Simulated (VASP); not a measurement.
Output of a VASP run:

OUTCAR:
```
 ion  position               nearest neighbor table
   1  0.000  0.000  0.000-   2 2.39   3 2.39   3 2.39   2 2.39   3 2.39   2 2.39
   2  0.333  0.667  0.251-   1 2.39   1 2.39   1 2.39
   3  0.667  0.333  0.749-   1 2.39   1 2.39   1 2.39
  LATTYP: Found a hexagonal cell.
 ALAT       =     3.3471338303
 C/A-ratio  =     1.6854331140
 Subroutine PRICEL returns:
 Original cell was already a primitive cell.
 Subroutine GETGRP returns: Found 12 space group operations
The static configuration has the point symmetry D_3d.
The dynamic configuration has the point symmetry D_3d.
 Subroutine INISYM returns: Found 12 space group operations
 Subroutine IBZKPT returns following result:
 Found     72 irreducible k-points:

 Following reciprocal coordinates:
            Coordinates               Weight
  0.000000  0.000000  0.000000      1.000000
  0.100000  0.000000  0.000000      6.000000
  0.200000  0.000000  0.000000      6.000000
  0.300000  0.000000  0.000000      6.000000
  0.400000 -0.000000  0.000000      6.000000
  0.500000  0.000000  0.000000      3.000000
  0.100000  0.100000  0.000000      6.000000
  0.200000  0.100000  0.000000     12.000000
  0.300000  0.100000  0.000000     12.000000
  0.400000  0.100000  0.000000     12.000000
  0.200000  0.200000  0.000000      6.000000
  0.300000  0.200000  0.000000     12.000000
  0.400000  0.200000  0.000000      6.000000
  0.300000  0.300000  0.000000      6.000000
  0.000000  0.000000  0.166667      2.000000
  0.100000  0.000000  0.166667      6.000000
  0.000000  0.100000  0.166667      6.000000
  0.200000  0.000000  0.166667      6.000000
  0.000000  0.200000  0.166667      6.000000
  0.300000  0.000000  0.166667      6.000000
  0.000000  0.300000  0.166667      6.000000
  0.400000 -0.000000  0.166667      6.000000
 -0.000000  0.400000  0.166667      6.000000
  0.500000  0.000000  0.166667      6.000000
  0.100000  0.100000  0.166667     12.000000
  0.200000  0.100000  0.166667     12.000000
 -0.100000  0.300000  0.166667     12.000000
  0.300000  0.100000  0.166667     12.000000
 -0.100000  0.400000  0.166667     12.000000
  0.400000  0.100000  0.166667     12.000000
 -0.100000  0.500000  0.166667     12.000000
  0.200000  0.200000  0.166667     12.000000
  0.300000  0.200000  0.166667     12.000000
 -0.200000  0.500000  0.166667     12.000000
  0.400000  0.200000  0.166667     12.000000
  0.300000  0.300000  0.166667     12.000000
  0.000000  0.000000  0.333333      2.000000
  0.100000  0.000000  0.333333      6.000000
  0.000000  0.100000  0.333333      6.000000
  0.200000  0.000000  0.333333      6.000000
   k-points           NKPTS =     72   k-points in BZ     NKDIM =     72   number of bands    NBANDS=     16
   number of dos      NEDOS =    301   number of ions     NIONS =      3
   total plane-waves  NPLWV =  32928
   dimension x,y,z NGX =    28 NGY =   28 NGZ =   42
   dimension x,y,z NGXF=    56 NGYF=   56 NGZF=   84
   ions per type =               1   2
   PREC   = accura    normal or accurate (medium, high low for compatibility)
   ISTART =      0    job   : 0-new  1-cont  2-samecut
   ICHARG =      2    charge: 1-file 2-atom 10-const
   ISPIN  =      1    spin polarized calculation?
   LNONCOLLINEAR =      F non collinear calculations
   LSORBIT =      F    spin-orbit coupling
   INIWAV =      1    electr: 0-lowe 1-rand  2-diag
   ENCUT  =  520.0 eV  38.22 Ry    6.18 a.u.   6.22  6.22 10.49*2*pi/ulx,y,z
   NELM   =    100;   NELMIN=  2; NELMDL= -5     # of ELM steps
   EDIFF  = 0.1E-06   stopping-criterion for ELM
   LREAL  =      F    real-space projection
   NLSPLINE    = F    spline interpolate recip. space projectors
   LMAXMIX     =    4 max onsite mixed and CHGCAR
   VOSKOWN=      0    Vosko Wilk Nusair interpolation
   EDIFFG = -.1E-01   stopping-criterion for IOM
   NSW    =     30    number of steps for IOM
...
```

OSZICAR:
```
...
DAV:   1    -0.144517942600E+02   -0.65609E-02   -0.77083E-01  2304   0.427E+00    0.449E-01
DAV:   2    -0.144545923117E+02   -0.27981E-02   -0.35023E-02  2592   0.135E+00    0.291E-01
DAV:   3    -0.144543959355E+02    0.19638E-03   -0.34234E-03  3464   0.485E-01    0.153E-01
DAV:   4    -0.144543032121E+02    0.92723E-04   -0.76016E-04  3048   0.191E-01    0.130E-01
DAV:   5    -0.144542818518E+02    0.21360E-04   -0.34645E-04  2568   0.136E-01    0.280E-02
DAV:   6    -0.144542782817E+02    0.35701E-05   -0.48862E-05  2440   0.506E-02    0.164E-02
DAV:   7    -0.144542780394E+02    0.24229E-06   -0.26890E-06  3296   0.136E-02    0.854E-03
DAV:   8    -0.144542780841E+02   -0.44751E-07   -0.97104E-08  1688   0.264E-03
   2 F= -.14454278E+02 E0= -.14454091E+02  d E =-.904475E-02
       N       E                     dE             d eps       ncg     rms          rms(c)
DAV:   1    -0.144547664871E+02   -0.48845E-03   -0.19991E-01  2304   0.217E+00    0.239E-01
DAV:   2    -0.144554975345E+02   -0.73105E-03   -0.91406E-03  2592   0.685E-01    0.149E-01
DAV:   3    -0.144554456668E+02    0.51868E-04   -0.93201E-04  3456   0.250E-01    0.766E-02
DAV:   4    -0.144554201875E+02    0.25479E-04   -0.20602E-04  3056   0.993E-02    0.663E-02
DAV:   5    -0.144554135420E+02    0.66455E-05   -0.91847E-05  2480   0.692E-02    0.148E-02
DAV:   6    -0.144554126051E+02    0.93692E-06   -0.12282E-05  2424   0.255E-02    0.800E-03
DAV:   7    -0.144554123392E+02    0.26589E-06   -0.72660E-07  3128   0.697E-03    0.410E-03
DAV:   8    -0.144554123585E+02   -0.19262E-07   -0.29662E-08  1400   0.137E-03
   3 F= -.14455412E+02 E0= -.14455242E+02  d E =-.101790E-01
       N       E                     dE             d eps       ncg     rms          rms(c)
DAV:   1    -0.144617441598E+02   -0.63318E-02   -0.27765E-01  2304   0.599E+00    0.514E-01
DAV:   2    -0.144607730219E+02    0.97114E-03   -0.62180E-02  2592   0.190E+00    0.492E-01
DAV:   3    -0.144578684916E+02    0.29045E-02   -0.25752E-02  3024   0.124E+00    0.176E-01
DAV:   4    -0.144572271668E+02    0.64132E-03   -0.28748E-03  2800   0.383E-01    0.703E-02
DAV:   5    -0.144572130384E+02    0.14128E-04   -0.18525E-04  2624   0.116E-01    0.269E-02
DAV:   6    -0.144572115601E+02    0.14783E-05   -0.23656E-05  3040   0.418E-02    0.105E-02
DAV:   7    -0.144572115565E+02    0.35479E-08   -0.46841E-06  2688   0.183E-02    0.392E-03
DAV:   8    -0.144572115904E+02   -0.33883E-07   -0.79046E-07  2640   0.707E-03
   4 F= -.14457212E+02 E0= -.14457021E+02  d E =-.179923E-02
       N       E                     dE             d eps       ncg     rms          rms(c)
DAV:   1    -0.144671557421E+02   -0.99442E-02   -0.55206E-01  2304   0.846E+00    0.719E-01
DAV:   2    -0.144650630874E+02    0.20927E-02   -0.12086E-01  2584   0.265E+00    0.682E-01
DAV:   3    -0.144595172402E+02    0.55458E-02   -0.49790E-02  3016   0.173E+00    0.247E-01
DAV:   4    -0.144582648110E+02    0.12524E-02   -0.56369E-03  2824   0.549E-01    0.966E-02
DAV:   5    -0.144582368757E+02    0.27935E-04   -0.36827E-04  2632   0.164E-01    0.378E-02
DAV:   6    -0.144582341977E+02    0.26780E-05   -0.45646E-05  3048   0.581E-02    0.148E-02
DAV:   7    -0.144582342092E+02   -0.11520E-07   -0.91162E-06  2728   0.256E-02    0.570E-03
DAV:   8    -0.144582342680E+02   -0.58807E-07   -0.16781E-06  2600   0.102E-02    0.270E-03
DAV:   9    -0.144582342799E+02   -0.11826E-07   -0.13194E-07  1600   0.354E-03
   5 F= -.14458234E+02 E0= -.14458119E+02  d E =-.282192E-02
```

OUTCAR:
```
------------------------ aborting loop because EDIFF is reached ----------------------------------------
  FORCE on cell =-STRESS in cart. coord.  units (eV):
  Direction    XX          YY          ZZ          XY          YZ          ZX
  --------------------------------------------------------------------------------------
  Total        0.3378608      0.3378609      0.3218780     -0.0000000      0.0000000      0.0000000
  in kB        9.8897885      9.8897912      9.4219445     -0.0000000      0.0000000      0.0000000
  external PRESSURE =       9.7338414 kB  Pullay stress =       0.0000000 kB
  volume of cell :       54.73
      direct lattice vectors                 reciprocal lattice vectors
     1.684152211 -2.917037605  0.000000000     0.296885280 -0.171406772 -0.000000000
     1.684152211  2.917037605  0.000000000     0.296885280  0.171406772 -0.000000000
     0.000000000 -0.000000000  5.570677230    -0.000000000  0.000000000  0.179511388
  FREE ENERGIE OF THE ION-ELECTRON SYSTEM (eV)
  ---------------------------------------------------
  free  energy   TOTEN  =       -14.4582342799 eV

  energy  without entropy=      -14.4578896804  energy(sigma->0) =      -14.45811941

 reached required accuracy - stopping structural energy minimisation
```
(Selected blocks of OUTCAR.)

POSCAR:
```
TiS2
1
    1.6735667594    -2.8987030168     0.0000000000
    1.6735667594     2.8987030168     0.0000000000
    0.0000000000     0.0000000000     5.6413701947
Ti S
1 2
Direct
  0.0000000000   0.0000000000   0.0000000000
  0.3333330000   0.6666670000   0.2506947583
  0.6666670000   0.3333330000   0.7493052417
```

Reconstruct the remaining input files.

Several could match; the one computed here: the input of the run itself, optB86b-vdW, plane waves, VASP's PBE PAW potentials (set 64).

### INCAR
```
AGGAC = 0.0
ALGO = Normal
EDIFF = 1E-7
EDIFFG = -0.01
ENCUT = 520
GGA = MK
IBRION = 2
ISIF = 4
ISMEAR = 1
LASPH = T
LCHARG = F
LMAXMIX = 4
LREAL = F
LUSE_VDW = T
LWAVE = F
NELM = 100
NSW = 30
PARAM1 = 0.1234
PARAM2 = 1.0
PREC = Accurate
SIGMA = 0.1
SYSTEM = TiS2
```

KPOINTS:
```
Automatic mesh
0
Gamma
10 10 6
0 0 0
```

POTCAR, in this order: Ti_sv S (PBE.64 set). Program: vasp_std.

The compound is TiS2 in the 1T layered structure. This cell is one point of a volume scan, at 0.97 of the reference volume. Symmetry was kept, so distortions that lower it aren't found.
